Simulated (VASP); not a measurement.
# HfTe2 in VASP: single point with PBE+D3(BJ)

Aim: the single point of HfTe2 with PBE+D3(BJ).

Everything below comes from runs of VASP 6.6.1. Logs are shortened: lines on timing, memory, paths and dates and some standing lists are left out, and cuts for length are marked.

## Step 1: The cell of the first run

The cell holds a slab with vacuum, 6 atoms: a = 3.905 Å, b = 3.905 Å, c = 24.680 Å, α = 90.00°, β = 90.00°, γ = 120.00°.

## Step 2: Single point, PBE+D3(BJ) (layers slid over each other)

INCAR reads:

```
  PREC = Accurate
  ENCUT = 400
  EDIFF = 1E-6
  ISMEAR = 0
  SIGMA = 0.1
  LREAL = False
  LASPH = True
  NELM = 120
  ALGO = Normal
  ISIF = 2
  LWAVE = False
  LCHARG = False
  LDIPOL = True
  IDIPOL = 3
  DIPOL = 0.5 0.5 0.391
  GGA = PE
  IVDW = 12
  NBANDS = 31
  GGA_COMPAT = False
  NELMDL = -8
```

KPOINTS reads:

```
Automatic mesh
0
Gamma
  9 9 1
```

POSCAR reads:

```
HfTe2
1.0
    3.9048264676      0.0000000000      0.0000000000
   -1.9524132338      3.3816789183      0.0000000000
    0.0000000000      0.0000000000     24.6799808171
Hf Te
2 4
Direct
    0.0000000000      0.0000000000      0.2550648338
   -0.1111111111      0.1111111111      0.5273499080
    0.3333333333      0.6666666667      0.3277956522
    0.6666666667      0.3333333333      0.1823340153
    0.2222222222      0.7777777778      0.6000807264
    0.5555555556      0.4444444444      0.4546190895
```

Potentials or basis: VASP PAW PBE potentials, release 64 (Hf_pv, Te).

On the command line:

```bash
> cat potpaw_PBE.64/Hf_pv/POTCAR potpaw_PBE.64/Te/POTCAR > POTCAR
> mpirun -np 1 vasp_std > vasp.out
```

OUTCAR:

```text
PREC = Accurate
   ENCUT = 400
   EDIFF = 1E-6
   ISMEAR = 0
   LREAL = False
   LASPH = True
   NELM = 120
   ISIF = 2
   GGA = PE
   IVDW = 12
   NELMDL = -8
 IVDW          = 12

 ion  position               nearest neighbor table
   1  0.000  0.000  0.255-   3 2.88   3 2.88   3 2.88   4 2.88   4 2.88   4 2.88
   2  0.889  0.111  0.527-   5 2.88   5 2.88   5 2.88   6 2.88   6 2.88   6 2.88
   3  0.333  0.667  0.328-   1 2.88   1 2.88   1 2.88   6 3.47
   4  0.667  0.333  0.182-   1 2.88   1 2.88   1 2.88
   5  0.222  0.778  0.600-   2 2.88   2 2.88   2 2.88
   6  0.556  0.444  0.455-   2 2.88   2 2.88   2 2.88   3 3.47

  LATTYP: Found a hexagonal cell.
 ALAT       =     3.9048264676
 C/A-ratio  =     6.3203783886

  Lattice vectors:

 A1 = (   3.9048264676,   0.0000000000,   0.0000000000)
 A2 = (  -1.9524132338,   3.3816789183,   0.0000000000)
 A3 = (   0.0000000000,   0.0000000000,  24.6799808171)

Analysis of symmetry for initial positions (statically):
=====================================================================
 Subroutine PRICEL returns:
 Original cell was already a primitive cell.

 Routine SETGRP: Setting up the symmetry group for a
 hexagonal supercell.

 Subroutine GETGRP returns: Found  4 space group operations
 (whereof  2 operations were pure point group operations)
 out of a pool of 24 trial point group operations.

The static configuration has the point symmetry C_1h.
 The point group associated with its full space group is C_2h.

Analysis of symmetry for dynamics (positions and initial velocities):
=====================================================================
 Subroutine PRICEL returns:
 Original cell was already a primitive cell.

 Routine SETGRP: Setting up the symmetry group for a
 hexagonal supercell.

 Subroutine GETGRP returns: Found  4 space group operations
 (whereof  2 operations were pure point group operations)
 out of a pool of 24 trial point group operations.

The dynamic configuration has the point symmetry C_1h.
 The point group associated with its full space group is C_2h.

 Subroutine INISYM returns: Found  4 space group operations
 (whereof  2 operations are pure point group operations),
 and found     1 'primitive' translations

----------------------------------------------------------------------------------------

                                     Primitive cell

  volume of cell :     325.8959

  direct lattice vectors                    reciprocal lattice vectors
     3.904826468  0.000000000  0.000000000     0.256093327  0.147855551  0.000000000
    -1.952413234  3.381678918  0.000000000     0.000000000  0.295711102  0.000000000
     0.000000000  0.000000000 24.679980817     0.000000000  0.000000000  0.040518670

  length of vectors
     3.904826468  3.904826468 24.679980817     0.295711102  0.295711102  0.040518670

  position of ions in fractional coordinates (direct lattice)
     0.000000000  0.000000000  0.255064834
     0.888888889  0.111111111  0.527349908
     0.333333333  0.666666667  0.327795652
     0.666666667  0.333333333  0.182334015
     0.222222222  0.777777778  0.600080726
     0.555555556  0.444444444  0.454619089

  ion indices of the primitive-cell ions
   primitive index   ion index
                 1           1
                 2           2
                 3           3
                 4           4
                 5           5
                 6           6

----------------------------------------------------------------------------------------

 KPOINTS: Automatic mesh

Automatic generation of k-mesh.
 Grid dimensions read from file:
 generate k-points for:    9    9    1

 Generating k-lattice:

  Cartesian coordinates                     Fractional coordinates (reciprocal lattice)
     0.028454814  0.016428395  0.000000000     0.111111111 -0.000000000  0.000000000
     0.000000000  0.032856789  0.000000000     0.000000000  0.111111111  0.000000000
     0.000000000  0.000000000  0.040518670     0.000000000  0.000000000  1.000000000

  Length of vectors
     0.032856789  0.032856789  0.040518670

  Shift w.r.t. Gamma in fractional coordinates (k-lattice)
     0.000000000  0.000000000  0.000000000

 Subroutine IBZKPT returns following result:
 ===========================================

 Found     25 irreducible k-points:

 Following reciprocal coordinates:
            Coordinates               Weight
  0.000000  0.000000  0.000000      1.000000
  0.111111 -0.000000  0.000000      4.000000
 -0.111111  0.111111  0.000000      2.000000
  0.222222  0.000000  0.000000      4.000000
 -0.222222  0.222222  0.000000      2.000000
  0.333333 -0.000000  0.000000      4.000000
[... 16 lines left out ...]
 -0.222222 -0.444444  0.000000      4.000000
  0.444444  0.333333  0.000000      4.000000
   k-points           NKPTS =     25   k-points in BZ     NKDIM =     25   number of bands    NBANDS=     31
   number of dos      NEDOS =    301   number of ions     NIONS =      6
   total plane-waves  NPLWV = 127008
   dimension x,y,z NGX =    28 NGY =   28 NGZ =  162
   dimension x,y,z NGXF=    56 NGYF=   56 NGZF=  324
   ions per type =               2   4
   NGX,Y,Z   is equivalent  to a cutoff of  11.92, 11.92, 10.91 a.u.
   NGXF,Y,Z  is equivalent  to a cutoff of  23.84, 23.84, 21.82 a.u.
 SYSTEM =  unknown system
   PREC   = accura    normal or accurate (medium, high low for compatibility)
   ISTART =      0    job   : 0-new  1-cont  2-samecut
   ICHARG =      2    charge: 1-file 2-atom 10-const
   ISPIN  =      1    spin polarized calculation?
   LNONCOLLINEAR =      F non collinear calculations
   LSORBIT =      F    spin-orbit coupling
   LASPH  =      T    aspherical Exc in radial PAW
   ENCUT  =  400.0 eV  29.40 Ry    5.42 a.u.   6.37  6.37 40.25*2*pi/ulx,y,z
   NELM   =    120;   NELMIN=  2; NELMDL= -8     # of ELM steps
   EDIFF  = 0.1E-05   stopping-criterion for ELM
   LREAL  =      F    real-space projection
[... 7 lines left out ...]
   TEBEG  =    0.0;   TEEND  =   0.0 temperature during run
   PSTRESS=    0.0 pullay stress
   NELECT =      44.0000    total number of electrons
   NUPDOWN=      -1.0000    fix difference up-down
   EMIN   =  10.00;   EMAX   =-10.00  energy-range for DOS
   EFERMI =   0.00;   METHOD = LEGACY
   ISMEAR =     0;   SIGMA  =   0.10  broadening in eV -4-tet -1-fermi 0-gaus
   EFERMI_NEDOS =   21; number of points for ismear=-14 and -15
   IALGO  =     38    algorithm
   IMIX   =      4    mixing-type and parameters
     AMIX     =   0.40;   BMIX     =  1.00
     AMIX_MAG =   1.60;   BMIX_MAG =  1.00
  volume/ion in A,a.u.               =      54.32       366.54
  Fermi-wavevector in a.u.,A,eV,Ry     =   0.839846  1.587078  9.596740  0.705341
  Thomas-Fermi vector in A             =   1.954131
   LORBIT       =      0    0 simple, 1 ext, 2 COOP (PROOUT), +10 PAW based schemes
   GGA     = PE    functional components
   LHFCALC =     F    Hartree Fock is set to
   AEXX    =    0.0000 exact exchange contribution
   IVDW    =    12    specifies the selected vdW correction
   LEPSILON=     F    determine dielectric tensor
   LRPA    =     F    only Hartree local field effects (RPA)
 non-spin polarized calculation
 Gauss-broadening in eV      SIGMA  =   0.10
  energy-cutoff  :      400.00
  volume of cell :      325.90
 maximum number of plane-waves:      5955
 NGX is ok and might be reduce to    28
   NGX = 13   NGY = 13   NGZ = 81

 dipolmoment           0.000000      0.000000      0.000037 electrons x Angstroem

 number of electron      44.0000002 magnetization

 dipolmoment           0.000000      0.000000     -0.000004 electrons x Angstroem

 Free energy of the ion-electron system (eV)
  ---------------------------------------------------
  ext. energy  EPLUGINS =         0.00000000
  ---------------------------------------------------
  free energy    TOTEN  =       -37.23750110 eV

  energy without entropy =      -37.22685745  energy(sigma->0) =      -37.23217927

 E-fermi :   0.8741     XC(G=0):  -5.7061

 val. band max:        0.8534548904   @ k =  -0.1111   0.1111   0.0000
 cond. band min:       0.8889594928   @ k =  -0.4444   0.4444   0.0000
 fundamental gap:      0.0355046024
 Fermi energy:         0.8740928193

 k-point     1 :       0.0000    0.0000    0.0000
  band No.  band energies     occupation
      1     -30.5710      2.00000
      2     -30.5710      2.00000
      3     -30.5650      2.00000
      4     -30.5650      2.00000
      5     -30.5597      2.00000
      6     -30.5597      2.00000
[... 23 lines left out ...]
     30       4.9311      0.00000
     31       5.1234      0.00000

 k-point     2 :       0.1111   -0.0000    0.0000
  band No.  band energies     occupation
      1     -30.5792      2.00000
      2     -30.5792      2.00000
      3     -30.5650      2.00000
      4     -30.5650      2.00000
      5     -30.5609      2.00000
      6     -30.5609      2.00000
[... 23 lines left out ...]
     30       4.5321      0.00000
     31       4.8497      0.00000

 k-point     3 :      -0.1111    0.1111    0.0000
  band No.  band energies     occupation
      1     -30.5731      2.00000
      2     -30.5731      2.00000
      3     -30.5706      2.00000
      4     -30.5705      2.00000
      5     -30.5614      2.00000
      6     -30.5614      2.00000
[... 23 lines left out ...]
     30       4.5628      0.00000
     31       4.8480      0.00000

 k-point     4 :       0.2222    0.0000    0.0000
  band No.  band energies     occupation
      1     -30.6019      2.00000
      2     -30.6019      2.00000
      3     -30.5704      2.00000
      4     -30.5703      2.00000
      5     -30.5567      2.00000
      6     -30.5566      2.00000
[... 635 lines left out ...]
     30       4.3361      0.00000
     31       4.8330      0.00000

 k-point    23 :      -0.2222   -0.4444    0.0000
  band No.  band energies     occupation
      1     -30.6339      2.00000
      2     -30.6339      2.00000
      3     -30.6017      2.00000
      4     -30.6017      2.00000
      5     -30.5453      2.00000
      6     -30.5453      2.00000
[... 23 lines left out ...]
     30       4.4953      0.00000
     31       4.8062      0.00000

 k-point    24 :       0.4444    0.3333    0.0000
  band No.  band energies     occupation
      1     -30.6280      2.00000
      2     -30.6280      2.00000
      3     -30.6076      2.00000
      4     -30.6076      2.00000
      5     -30.5453      2.00000
      6     -30.5453      2.00000
[... 23 lines left out ...]
     30       4.3618      0.00000
     31       4.9974      0.00000

 [... further k-points ...]

------------------------ aborting loop because EDIFF is reached ----------------------------------------

 vacuum level on the upper side and lower side of the slab       (xc-potential included)        -0.138        -0.139

 Edisp (eV)   -2.22706

 E8    (eV) :    -1.1029

  FORCE on cell =-STRESS in cart. coord.  units (eV):
  Direction    XX          YY          ZZ          XY          YZ          ZX
  --------------------------------------------------------------------------------------
  -------------------------------------------------------------------------------------
  Total      -0.36380    -0.51740    -0.22505    -0.13302    -0.40983     0.70985
  in kB      -1.78851    -2.54365    -1.10642    -0.65397    -2.01481     3.48976
  external pressure =       -1.81 kB  Pullay stress =        0.00 kB

 VOLUME and BASIS-vectors are now :
 -----------------------------------------------------------------------------
  energy-cutoff  :      400.00
  volume of cell :      325.90
      direct lattice vectors                 reciprocal lattice vectors
     3.904826468  0.000000000  0.000000000     0.256093327  0.147855551  0.000000000
    -1.952413234  3.381678918  0.000000000     0.000000000  0.295711102  0.000000000
     0.000000000  0.000000000 24.679980817     0.000000000  0.000000000  0.040518670

 POSITION                                       TOTAL-FORCE (eV/Angst)
 -----------------------------------------------------------------------------------
      0.00000      0.00000      6.29500        -0.035903      0.020729      0.079942
      3.25402      0.37574     13.01499         0.035903     -0.020729     -0.079942
     -0.00000      2.25445      8.08999        -0.122498      0.070724     -0.222680
      1.95241      1.12723      4.50000        -0.008210      0.004740      0.030507
     -0.65080      2.63019     14.80998         0.008210     -0.004740     -0.030507
      1.30161      1.50297     11.21999         0.122498     -0.070724      0.222680
 -----------------------------------------------------------------------------------
    total drift:                                0.000006     -0.000003     -0.000088

  FREE ENERGIE OF THE ION-ELECTRON SYSTEM (eV)
  ---------------------------------------------------
  free  energy   TOTEN  =       -39.4645645060 eV

  energy  without entropy=      -39.4539208595  energy(sigma->0) =      -39.45924268

 vacuum level on the upper side and lower side of the slab         5.572         5.571
```

Wall time 6.5 min (1 thread of Intel Xeon 8481C, shared host); peak memory 0.44 GiB.

What came out:

* Free energy: -39.4646 eV
* Largest force: 0.264 eV/Å
* Band gap on the k mesh: zero (bands 22 and 23 overlap by 0.64 eV)
* Dispersion energy per atom: -0.371 eV

Forces on the atoms (eV/Å):
```
Hf  -0.036  0.021  0.080
Hf   0.036 -0.021 -0.080
Te  -0.122  0.071 -0.223
Te  -0.008  0.005  0.031
Te   0.008 -0.005 -0.031
Te   0.122 -0.071  0.223
```

Caveat: the cell differs from its parent crystal (layers slid over each other); spin-orbit coupling is left out, which moves the levels of the heavy elements.

The gap in the log of VASP goes by the Fermi energy; the results here count the filled bands.